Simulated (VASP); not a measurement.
These are PBE GGA, VASP's PBE PAW potentials (set 64) (plane waves; VASP 6.6.1) values and carry that method's errors.

The input files of a VASP run:

File KPOINTS:
```
Automatic mesh
0
Gamma
8 7 7
0 0 0
```

**POSCAR**
```
Cu3Au
1
    3.6707140000     0.0000000000     0.0000000000
    0.0000000000     3.7602780000     0.0000000000
    0.0000000000     0.0000000000     3.8411090000
Cu Au
3 1
Direct
  0.0000000000   0.5000000000   0.5000000000
  0.5000000000   0.0000000000   0.5000000000
  0.5000000000   0.5000000000   0.0000000000
  0.0205390000   0.0000000000   0.0000000000
```

### INCAR
```
ISMEAR  =  1   # Methfessel-Paxton
SIGMA  =  0.1
ENCUT  =  400   # plane-wave cut-off (eV)
NELM  =  100
LCHARG  =  .FALSE.
EDIFF  =  1E-6   # SCF stop (eV)
PREC  =  Accurate
ISIF  =  2
LMAXMIX  =  6   # l cut-off of mixed one-centre charges
GGA  =  PE
LASPH  =  .TRUE.
LWAVE  =  .FALSE.
ALGO  =  Normal
LREAL  =  .FALSE.   # projection in real space or not
SYSTEM  =  Cu3Au
```

POTCAR, in this order: Cu Au (PBE.64 set). Program: vasp_std.

What VASP printed:

**OUTCAR**
```
 ion  position               nearest neighbor table
   1  0.000  0.500  0.500-   2 2.63   2 2.63   2 2.63   2 2.63   3 2.66   3 2.66   3 2.66   3 2.66
                             4 2.69   4 2.69   4 2.69   4 2.69
   2  0.500  0.000  0.500-   4 2.60   4 2.60   1 2.63   1 2.63   1 2.63   1 2.63   3 2.69   3 2.69
                             3 2.69   3 2.69   4 2.71   4 2.71
   3  0.500  0.500  0.000-   4 2.58   4 2.58   1 2.66   1 2.66   1 2.66   1 2.66   4 2.68   4 2.68
                             2 2.69   2 2.69   2 2.69   2 2.69
   4  0.021  0.000  0.000-   3 2.58   3 2.58   2 2.60   2 2.60   3 2.68   3 2.68   1 2.69   1 2.69
                             1 2.69   1 2.69   2 2.71   2 2.71
  LATTYP: Found a simple orthorhombic cell.
 ALAT       =     3.6707140000
 B/A-ratio  =     1.0243996127
 C/A-ratio  =     1.0464201243
 Subroutine PRICEL returns:
 Original cell was already a primitive cell.
 Subroutine GETGRP returns: Found  4 space group operations
The static configuration has the point symmetry C_2v.
The dynamic configuration has the point symmetry C_2v.
 Subroutine INISYM returns: Found  4 space group operations
 Subroutine IBZKPT returns following result:
 Found     80 irreducible k-points:

 Following reciprocal coordinates:
            Coordinates               Weight
  0.000000  0.000000  0.000000      1.000000
  0.125000  0.000000  0.000000      2.000000
  0.250000  0.000000  0.000000      2.000000
  0.375000  0.000000  0.000000      2.000000
  0.500000  0.000000  0.000000      1.000000
  0.000000  0.142857  0.000000      2.000000
  0.125000  0.142857  0.000000      4.000000
  0.250000  0.142857  0.000000      4.000000
  0.375000  0.142857  0.000000      4.000000
  0.500000  0.142857  0.000000      2.000000
  0.000000  0.285714  0.000000      2.000000
  0.125000  0.285714  0.000000      4.000000
  0.250000  0.285714  0.000000      4.000000
  0.375000  0.285714  0.000000      4.000000
  0.500000  0.285714  0.000000      2.000000
  0.000000  0.428571  0.000000      2.000000
...
```

**OSZICAR**
```
       N       E                     dE             d eps       ncg     rms          rms(c)
DAV:   1     0.326495492990E+03    0.32650E+03   -0.17397E+04  4336   0.225E+03
DAV:   2     0.127886829067E+02   -0.31371E+03   -0.30470E+03  4184   0.406E+02
DAV:   3    -0.162881842521E+02   -0.29077E+02   -0.27778E+02  5248   0.162E+02
DAV:   4    -0.171741875981E+02   -0.88600E+00   -0.88041E+00  5672   0.312E+01
DAV:   5    -0.171868698141E+02   -0.12682E-01   -0.12669E-01  6068   0.294E+00    0.156E+01
DAV:   6    -0.157307623040E+02    0.14561E+01   -0.27062E+01  4696   0.118E+02    0.747E+00
DAV:   7    -0.145763398515E+02    0.11544E+01   -0.71689E+00  5006   0.877E+01    0.484E+00
DAV:   8    -0.145753783450E+02    0.96151E-03   -0.52513E-01  6100   0.957E+00    0.331E+00
DAV:   9    -0.145785253119E+02   -0.31470E-02   -0.39277E-01  6644   0.229E+01    0.137E+00
DAV:  10    -0.145560411771E+02    0.22484E-01   -0.12159E-01  6134   0.158E+01    0.112E+00
DAV:  11    -0.145457408948E+02    0.10300E-01   -0.58653E-02  6400   0.608E+00    0.148E-01
DAV:  12    -0.145463234284E+02   -0.58253E-03   -0.65922E-03  5958   0.124E+00    0.185E-01
DAV:  13    -0.145461273332E+02    0.19610E-03   -0.71849E-04  6650   0.787E-01    0.274E-02
DAV:  14    -0.145461269484E+02    0.38486E-06   -0.13095E-04  5764   0.118E-01    0.411E-03
DAV:  15    -0.145461272679E+02   -0.31954E-06   -0.35114E-06  3216   0.603E-02
   1 F= -.14546127E+02 E0= -.14545755E+02  d E =-.111698E-02
```

### OUTCAR
```
------------------------ aborting loop because EDIFF is reached ----------------------------------------
  FORCE on cell =-STRESS in cart. coord.  units (eV):
  Direction    XX          YY          ZZ          XY          YZ          ZX
  --------------------------------------------------------------------------------------
  Total        1.2591555      1.0257199      0.6386219      0.0000000      0.0000000      0.0000000
  in kB       38.0507144     30.9964685     19.2986655      0.0000000      0.0000000      0.0000000
  external PRESSURE =      29.4486161 kB  Pullay stress =       0.0000000 kB
  volume of cell :       53.02
      direct lattice vectors                 reciprocal lattice vectors
     3.670714000  0.000000000  0.000000000     0.272426563  0.000000000  0.000000000
     0.000000000  3.760278000  0.000000000     0.000000000  0.265937784  0.000000000
     0.000000000  0.000000000  3.841109000     0.000000000  0.000000000  0.260341480
  FREE ENERGIE OF THE ION-ELECTRON SYSTEM (eV)
  ---------------------------------------------------
  free  energy   TOTEN  =       -14.5461272679 eV

  energy  without entropy=      -14.5450102876  energy(sigma->0) =      -14.54575494
```
(Selected blocks of OUTCAR.)

OUTCAR:
```
 val. band max:        8.2100361767   @ k =   0.5000   0.0000   0.4286

 cond. band min:       8.2241869760   @ k =   0.0000   0.2857   0.2857


 Fermi energy:         8.2130610088

 k-point     1 :       0.0000    0.0000    0.0000
  band No.  band energies     occupation
      1      -1.4051      2.00000
      2       1.8216      2.00000
      3       1.8387      2.00000
      4       2.6314      2.00000
      5       2.6620      2.00000
      6       2.6659      2.00000
      7       3.6604      2.00000
      8       4.9872      2.00000
      9       5.0810      2.00000
     10       5.1818      2.00000
     11       5.8146      2.00000
     12       6.0150      2.00000
     13       6.5021      2.00000
     14       6.5276      2.00000
     15       6.5371      2.00000
     16       6.5889      2.00000
     17       6.6423      2.00000
     18       6.7005      2.00000
     19       6.7174      2.00000
     20       6.7827      2.00000
     21       6.8531      2.00000
     22       9.0323     -0.00000
     23       9.4381     -0.00000
     24       9.9515     -0.00000
     25      13.9701      0.00000
     26      15.4133      0.00000

 k-point     2 :       0.1250    0.0000    0.0000
  band No.  band energies     occupation
      1      -1.2086      2.00000
      2       1.9097      2.00000
      3       1.9260      2.00000
      4       2.6739      2.00000
      5       2.6968      2.00000
      6       2.7093      2.00000
      7       3.7093      2.00000
      8       5.0255      2.00000
      9       5.1120      2.00000
     10       5.1253      2.00000
     11       5.8331      2.00000
     12       5.9586      2.00000
     13       6.3444      2.00000
     14       6.4150      2.00000
     15       6.4429      2.00000
     16       6.4571      2.00000
     17       6.5025      2.00000
     18       6.5824      2.00000
     19       6.5894      2.00000
     20       6.6520      2.00000
     21       6.7174      2.00000
     22       8.8776     -0.00000
...
```

Unless said otherwise, spin-orbit coupling is left out, though it shifts the bands of the heavy elements here.

The compound is Cu3Au in the L1_2 structure. The cell was not relaxed at this level, atoms are displaced from their ideal sites.
